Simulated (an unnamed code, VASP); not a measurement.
# Cross-check of Tl2Se between VASP and the unnamed code, part 2 of 2

One calculation is typed for both programs; each brings its own data sets. How far apart do they land? The cell is generated by rule, not measured, and may not be a known phase. The cell is taken from a series of runs on this material, whose earlier steps may have relaxed, scaled, displaced or heated it; both programs get it as it stands.

VASP 6.6.1 and the unnamed code.

So far: The starting structure; the unnamed code: zone-centre phonons, PBE; VASP: zone-centre phonons, PBE.

## (3) VASP: zone-centre phonons, PBE (continued)

Level of this step: PBE; plane waves and PAW (Se, Tl_d); invented cell (VASP).

Numbers of over 12 decimals in the logs are rounded to 6 here.

OUTCAR, selected parts (step 3):

```text
ion  position               nearest neighbor table
   1  0.203  0.797  0.250-   3 3.14   4 3.14   5 3.14   6 3.14   4 3.46   6 3.46   3 3.46   5 3.46

  LATTYP: Found a base centered orthorhombic cell.
 ALAT       =     7.4596743458
 B/A-ratio  =     1.0301982133
 C/A-ratio  =     1.0186196771

 Subroutine GETGRP returns: Found  8 space group operations
 (whereof  4 operations were pure point group operations)

The static configuration has the point symmetry C_2h.
 The point group associated with its full space group is D_2h.

 Found     39 irreducible k-points:

   k-points           NKPTS =     39   k-points in BZ     NKDIM =     39   number of bands    NBANDS=     39

   dimension x,y,z NGX =    40 NGY =   40 NGZ =   56
   dimension x,y,z NGXF=    80 NGYF=   80 NGZF=  112

   ENCUT  =  500.0 eV  36.75 Ry    6.06 a.u.   9.76  9.76 13.85*2*pi/ulx,y,z

   NELECT =      64.0000    total number of electrons

 k-points in reciprocal lattice and weights: Automatic mesh
   0.00000000  0.00000000  0.00000000       0.007
   0.16666667  0.00000000  0.00000000       0.028
   0.33333333  0.00000000  0.00000000       0.028
   0.50000000  0.00000000  0.00000000       0.014
   0.16666667  0.16666667  0.00000000       0.014
   0.33333333  0.16666667  0.00000000       0.028
   0.50000000  0.16666667  0.00000000       0.028
  -0.33333333  0.16666667  0.00000000       0.028
  -0.16666667  0.16666667  0.00000000       0.014
[...]
-0.33333333  0.33333333  0.50000000       0.014
   0.50000000  0.50000000  0.50000000       0.007

 average (electrostatic) potential at core
       1 -54.5377       2 -54.5377       3 -86.1544       4 -86.1544       5 -86.1544
       6 -86.1544

  Total       -0.0303770     -0.0478515     -0.0373977      0.0000000      0.0000000      0.0000000
  in kB       -0.2234566     -0.3520012     -0.2751017      0.0000000      0.0000000      0.0000000
  external PRESSURE =      -0.2835198 kB  Pullay stress =       0.0000000 kB

[...]
3.72984     -2.28553      5.69893         0.000000      0.004344      0.000000
      1.95898      0.00000      3.79929         0.003163     -0.000000     -0.000000
      5.50069      0.00000      0.00000        -0.003163     -0.000000     -0.000000
      1.95898      0.00000      0.00000         0.003163     -0.000000      0.000000
      5.50069      0.00000      3.79929        -0.003163     -0.000000      0.000000
 -----------------------------------------------------------------------------------
    total drift:                               -0.000000     -0.000000      0.000000

 Eigenvectors and eigenvalues of the dynamical matrix
 ----------------------------------------------------

   1 f  =    3.308123 THz    20.785547 2PiTHz  110.347090 cm-1    13.681289 meV
             X         Y         Z           dx          dy          dz
      3.729837  2.285526  1.899643    -0.000000    0.000000   -0.690220
      3.729837 -2.285526  5.698928    -0.000000    0.000000    0.690220
      1.958980  0.000000  3.799286     0.108619    0.000000    0.000000
      5.500694  0.000000  0.000000     0.108619   -0.000000   -0.000000
      1.958980  0.000000  0.000000    -0.108619    0.000000    0.000000
      5.500694  0.000000  3.799286    -0.108619    0.000000   -0.000000

   2 f  =    2.613449 THz    16.420785 2PiTHz   87.175281 cm-1    10.808352 meV
             X         Y         Z           dx          dy          dz
      3.729837  2.285526  1.899643    -0.646536    0.000000    0.000000
      3.729837 -2.285526  5.698928    -0.646536    0.000000    0.000000
      1.958980  0.000000  3.799286     0.202473   -0.000000   -0.000000
      5.500694  0.000000  0.000000     0.202473   -0.000000   -0.000000
      1.958980  0.000000  0.000000     0.202473   -0.000000    0.000000
      5.500694  0.000000  3.799286     0.202473    0.000000   -0.000000

   3 f  =    2.582910 THz    16.228902 2PiTHz   86.156605 cm-1    10.682053 meV
             X         Y         Z           dx          dy          dz
      3.729837  2.285526  1.899643    -0.000000   -0.609837    0.000000
      3.729837 -2.285526  5.698928    -0.000000   -0.609837    0.000000
      1.958980  0.000000  3.799286     0.000000    0.190818    0.166247
      5.500694  0.000000  0.000000     0.000000    0.190818   -0.166247
      1.958980  0.000000  0.000000     0.000000    0.190818   -0.166247
      5.500694  0.000000  3.799286     0.000000    0.190818    0.166247

   4 f  =    2.472024 THz    15.532182 2PiTHz   82.457830 cm-1    10.223463 meV
             X         Y         Z           dx          dy          dz
      3.729837  2.285526  1.899643    -0.000000    0.000000    0.643692
      3.729837 -2.285526  5.698928     0.000000    0.000000    0.643692
      1.958980  0.000000  3.799286    -0.000000   -0.056591   -0.199068
      5.500694  0.000000  0.000000     0.000000    0.056591   -0.199068
      1.958980  0.000000  0.000000    -0.000000    0.056591   -0.199068
      5.500694  0.000000  3.799286     0.000000   -0.056591   -0.199068

   5 f  =    2.214552 THz    13.914442 2PiTHz   73.869509 cm-1     9.158648 meV
             X         Y         Z           dx          dy          dz
      3.729837  2.285526  1.899643    -0.000000   -0.433212    0.000000
      3.729837 -2.285526  5.698928     0.000000    0.433212    0.000000
      1.958980  0.000000  3.799286     0.395175    0.000000    0.000000
      5.500694  0.000000  0.000000    -0.395175   -0.000000    0.000000
      1.958980  0.000000  0.000000     0.395175    0.000000   -0.000000
      5.500694  0.000000  3.799286    -0.395175   -0.000000   -0.000000

   6 f  =    2.190197 THz    13.761415 2PiTHz   73.057117 cm-1     9.057924 meV
             X         Y         Z           dx          dy          dz
      3.729837  2.285526  1.899643     0.419963   -0.000000    0.000000
      3.729837 -2.285526  5.698928    -0.419963    0.000000    0.000000
      1.958980  0.000000  3.799286     0.000000   -0.304569   -0.262780
      5.500694  0.000000  0.000000    -0.000000    0.304569   -0.262780
      1.958980  0.000000  0.000000     0.000000   -0.304569    0.262780
      5.500694  0.000000  3.799286    -0.000000    0.304569    0.262780

   7 f  =    1.826933 THz    11.478962 2PiTHz   60.939941 cm-1     7.555586 meV
             X         Y         Z           dx          dy          dz
      3.729837  2.285526  1.899643    -0.000000    0.214958    0.000000
      3.729837 -2.285526  5.698928    -0.000000    0.214958    0.000000
      1.958980  0.000000  3.799286     0.000000   -0.067339    0.471553
      5.500694  0.000000  0.000000    -0.000000   -0.067339   -0.471553
      1.958980  0.000000  0.000000     0.000000   -0.067339   -0.471553
      5.500694  0.000000  3.799286     0.000000   -0.067339    0.471553

   8 f  =    1.664601 THz    10.458999 2PiTHz   55.525127 cm-1     6.884235 meV
             X         Y         Z           dx          dy          dz
      3.729837  2.285526  1.899643     0.000000   -0.000000    0.153610
      3.729837 -2.285526  5.698928     0.000000    0.000000   -0.153610
      1.958980  0.000000  3.799286     0.488059   -0.000000    0.000000
      5.500694  0.000000  0.000000     0.488059    0.000000    0.000000
      1.958980  0.000000  0.000000    -0.488059   -0.000000    0.000000
      5.500694  0.000000  3.799286    -0.488059   -0.000000    0.000000

   9 f  =    1.522450 THz     9.565838 2PiTHz   50.783478 cm-1     6.296346 meV
             X         Y         Z           dx          dy          dz
      3.729837  2.285526  1.899643    -0.000000   -0.000000   -0.000000
      3.729837 -2.285526  5.698928    -0.000000    0.000000   -0.000000
      1.958980  0.000000  3.799286    -0.000000    0.486432    0.115688
      5.500694  0.000000  0.000000    -0.000000    0.486432   -0.115688
      1.958980  0.000000  0.000000     0.000000   -0.486432    0.115688
      5.500694  0.000000  3.799286     0.000000   -0.486432   -0.115688

  10 f  =    1.414959 THz     8.890450 2PiTHz   47.197951 cm-1     5.851798 meV
             X         Y         Z           dx          dy          dz
      3.729837  2.285526  1.899643    -0.019684    0.000000   -0.000000
      3.729837 -2.285526  5.698928     0.019684    0.000000   -0.000000
      1.958980  0.000000  3.799286     0.000000    0.318652   -0.385055
      5.500694  0.000000  0.000000     0.000000   -0.318652   -0.385055
      1.958980  0.000000  0.000000    -0.000000    0.318652    0.385055
      5.500694  0.000000  3.799286    -0.000000   -0.318652    0.385055

  11 f  =    1.183695 THz     7.437375 2PiTHz   39.483813 cm-1     4.895367 meV
             X         Y         Z           dx          dy          dz
      3.729837  2.285526  1.899643    -0.000000    0.558862    0.000000
      3.729837 -2.285526  5.698928    -0.000000   -0.558862   -0.000000
      1.958980  0.000000  3.799286     0.306327    0.000000    0.000000
      5.500694  0.000000  0.000000    -0.306327   -0.000000    0.000000
      1.958980  0.000000  0.000000     0.306327   -0.000000    0.000000
      5.500694  0.000000  3.799286    -0.306327    0.000000   -0.000000

  12 f  =    1.029159 THz     6.466397 2PiTHz   34.329049 cm-1     4.256258 meV
             X         Y         Z           dx          dy          dz
      3.729837  2.285526  1.899643    -0.000000   -0.000000    0.000000
      3.729837 -2.285526  5.698928    -0.000000    0.000000    0.000000
      1.958980  0.000000  3.799286    -0.500000    0.000000    0.000000
      5.500694  0.000000  0.000000     0.500000   -0.000000   -0.000000
      1.958980  0.000000  0.000000     0.500000   -0.000000    0.000000
      5.500694  0.000000  3.799286    -0.500000    0.000000   -0.000000

  13 f  =    0.902660 THz     5.671578 2PiTHz   30.109483 cm-1     3.733098 meV
             X         Y         Z           dx          dy          dz
      3.729837  2.285526  1.899643     0.000000    0.000000   -0.073667
      3.729837 -2.285526  5.698928    -0.000000   -0.000000   -0.073667
      1.958980  0.000000  3.799286    -0.000000   -0.496787    0.022124
      5.500694  0.000000  0.000000     0.000000    0.496787    0.022124
      1.958980  0.000000  0.000000     0.000000    0.496787    0.022124
      5.500694  0.000000  3.799286    -0.000000   -0.496787    0.022124
    [... 43 further lines ...]
      1.958980  0.000000  0.000000    -0.000000    0.236006   -0.180774
      5.500694  0.000000  3.799286    -0.000000   -0.236006   -0.180774

 ELASTIC MODULI CONTR FROM IONIC RELAXATION (kBar)
 Direction    XX          YY          ZZ          XY          YZ          ZX
 --------------------------------------------------------------------------------
 XX         -29.6058    -17.8633    -26.9988     -0.0000     -0.0000      0.0000
 YY         -17.8633    -12.3202    -17.0485      0.0000     -0.0000      0.0000
 ZZ         -26.9988    -17.0485    -24.9942      0.0000     -0.0000      0.0000
 XY          -0.0000      0.0000     -0.0000    -34.5953     -0.0000      0.0000
 YZ          -0.0000     -0.0000     -0.0000     -0.0000    -16.6263      0.0000
 ZX           0.0000      0.0000      0.0000      0.0000      0.0000    -54.5349
 --------------------------------------------------------------------------------
```

## (4) Side by side

Known differences besides the potentials themselves: the data sets hold 84 valence electrons in the unnamed code (on its default PAW (the set named soft_2) files) and 64 in VASP; the cutoff is 420 eV in the unnamed code and 500 eV in VASP. Total energies have different zeros and are not compared.

The two programs side by side:

```
                                              quantity  unnamed  VASP  difference
optical mode 1 (imaginary, printed as negative) (cm⁻¹)   -24.9  -23.9        -1.0
                                 optical mode 2 (cm⁻¹)    28.1   28.1        -0.1
                                 optical mode 3 (cm⁻¹)    29.2   30.1        -0.9
                                 optical mode 4 (cm⁻¹)    33.7   34.3        -0.7
                                 optical mode 5 (cm⁻¹)    39.3   39.5        -0.1
                                 optical mode 6 (cm⁻¹)    47.0   47.2        -0.2
                                 optical mode 7 (cm⁻¹)    50.1   50.8     -1.40 %
                                 optical mode 8 (cm⁻¹)    55.0   55.5     -0.96 %
                                 optical mode 9 (cm⁻¹)    60.7   60.9     -0.34 %
                                optical mode 10 (cm⁻¹)    72.4   73.1     -0.87 %
                                optical mode 11 (cm⁻¹)    73.4   73.9     -0.65 %
                                optical mode 12 (cm⁻¹)    82.0   82.5     -0.56 %
                                optical mode 13 (cm⁻¹)    85.5   86.2     -0.81 %
                                optical mode 14 (cm⁻¹)    86.9   87.2     -0.36 %
                                optical mode 15 (cm⁻¹)   109.9  110.3     -0.42 %
```

Modes are paired by rising frequency, not by their patterns, so a pair may set unlike modes beside each other; they are those without the splitting of longitudinal modes.

## (5) Results

```
r.m.s. difference of the optical zone-centre modes, each program's sorted by frequency (zone-centre phonons, PBE) : 0.57 cm⁻¹
difference in optical mode 7 (zone-centre phonons, PBE)                                                           : -1.4 %
```

The r.m.s. difference of the optical zone-centre modes, each program's sorted by frequency is 0.57 cm⁻¹ (zone-centre phonons, PBE). The data sets hold unlike numbers of valence electrons (84 in the unnamed code and 64 in VASP), so part of the differences may come from the potentials. Among the rows given in per cent, the largest difference of the zone-centre phonons, PBE pair is in optical mode 7, -1.4 %. How closely two codes agree says nothing of how well the functional describes the real material.

Run times and hardware (DFPT phonons, PBE, Tl2Se, 6 atoms, k-mesh 6×6×4), on shared hosts:

| program | cutoff | hardware | wall time |
| --- | --- | --- | --- |
| VASP | 500 eV | 2 MPI ranks of Intel Xeon at 2.80GHz (Skylake/Cascade Lake) | not given |
| unnamed code | 420 eV | 4 threads of Arm Neoverse V2 | 2.3 min |

[Lines on the potential files, build, host, timing and source positions are cut from VASP's logs without a mark.]

[Logs are printed without paths, hosts, clocks, repeated set-up lines and the standing remarks that a program may print on its own settings, such as how far it seeks lower states.]

[Hosts, paths, dates, database ids (printed as entryN), source tags and the programs' standing remarks are cut or masked in the printed files.]

[VASP runs that did not converge can be left out without a line of their own.]
